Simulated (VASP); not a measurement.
Wanted: the native input for a VASP 6.6.1 run.

```yaml
Task: single point
Functional: PBEsol
Potentials_or_basis: VASP PAW PBE potentials, release 64 (Fe, O, P, K_sv)
Cutoff: 520 eV
k_mesh: 6 × 6 × 3
Occupations: methfessel-paxton, width 0.2839 eV
Spin: no spin polarisation
Dipole_correction: no
Further_INCAR_settings: ALGO = Fast; EDIFF = 1e-06; NBANDS = 50
```

The structure of KFeP2O8 lies in POSCAR:

```
KFeP2O8
1.0
    4.2380262500      2.5523813500      0.0000000000
    4.2380262500     -2.5523813500      0.0000000000
    0.4831470800      0.0000000000     -8.6147784200
Fe O P K
1 8 2 1
Direct
    0.0000000000      0.0000000000      0.5000000000
    0.7888000000      0.7888000000      0.5811000000
    0.2112000000      0.2112000000      0.4189000000
    0.6787000000      0.6787000000      0.8510000000
    0.3213000000      0.3213000000      0.1490000000
    0.3119000000      0.7859000000      0.6478000000
    0.2141000000      0.6881000000      0.3522000000
    0.6881000000      0.2141000000      0.3522000000
    0.7859000000      0.3119000000      0.6478000000
    0.6436000000      0.6436000000      0.6925000000
    0.3564000000      0.3564000000      0.3075000000
    0.0000000000      0.0000000000      0.0000000000
```

The cell was built by a generator and needn't be a form met in nature.

One way to write it, as run:

INCAR

```
SYSTEM = KFeP2O8
  PREC = Accurate
  ENCUT = 520
  EDIFF = 1E-6
  ISMEAR = 1
  SIGMA = 0.2839
  LREAL = .FALSE.
  LASPH = .TRUE.
  NELM = 100
  ALGO = Fast
  ISIF = 2
  LWAVE = .FALSE.
  LCHARG = .TRUE.
  GGA = PS
  LELF = .TRUE.
  LVHAR = .TRUE.
  NBANDS = 50
```

KPOINTS

```
regular mesh
0
G
  6 6 3
  0 0 0
```

Potentials or basis: VASP PAW PBE potentials, release 64 (Fe, O, P, K_sv).

The run is started by

```sh
$ cat potpaw_PBE.64/Fe/POTCAR potpaw_PBE.64/O/POTCAR potpaw_PBE.64/P/POTCAR potpaw_PBE.64/K_sv/POTCAR > POTCAR
$ mpirun -np 1 vasp_std > vasp.out
```

It gave:

```json
{
  "Pressure": "3.6 GPa",
  "Largest force": "5.707 eV/Å",
  "Band gap on the k mesh": "none (metal or under the smearing width)"
}
```

Caveat: the PAW data sets were made with another functional, which shifts forces and pressure a little; an odd number of electrons without spin polarisation forces a metal; a magnetic or distorted state may lie lower; the run has no spin polarisation; semilocal functionals often make such compounds metallic where correlation or magnetic order opens a gap, which also shifts bond lengths.

It took 11 min on 1 thread of Intel(R) Xeon(R) Platinum 8488C (Sapphire Rapids), with other jobs on the host, peak memory 0.49 GiB.
